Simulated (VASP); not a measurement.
A convergence study with VASP on Pd (fcc): one setting is varied, all else stays as given below, so the limit is that of these other settings. The cell's lengths are 1 % over those of the tabulated start, so it is off equilibrium.

```
Pd
1.0
    0.00000     1.96445     1.96445
    1.96445     0.00000     1.96445
    1.96445     1.96445     0.00000
Pd
1
Direct
  0.00000   0.00000   0.00000
```

Computed with PBEsol GGA, VASP's PBE PAW potentials (set 64) (plane waves; VASP). The tightest run used: 1000 eV cut-off, 18×18×18 Γ-centred mesh, first-order Methfessel-Paxton smearing of 0.10 eV, potentials Pd.

```tsv
setting	E (eV/atom)	pressure (GPa)	plane waves
ENCUT = 150	-4.7104	-362.82	70
ENCUT = 250	-5.9468	-11.66	144
ENCUT = 350	-5.9484	-8.87	238
```

Question: These are the cheaper rows. Estimate the results at ENCUT = 1000, and how far the last row shown lies from them.

Answer: 
| quantity | tightest run | last row shown is off by |
|---|---|---|
| E (eV/atom) | -5.9469 | -0.0015 |
| pressure (GPa) | -7.88 | -0.99 |

The compound is Pd in the fcc structure. The cell was not relaxed at this level.
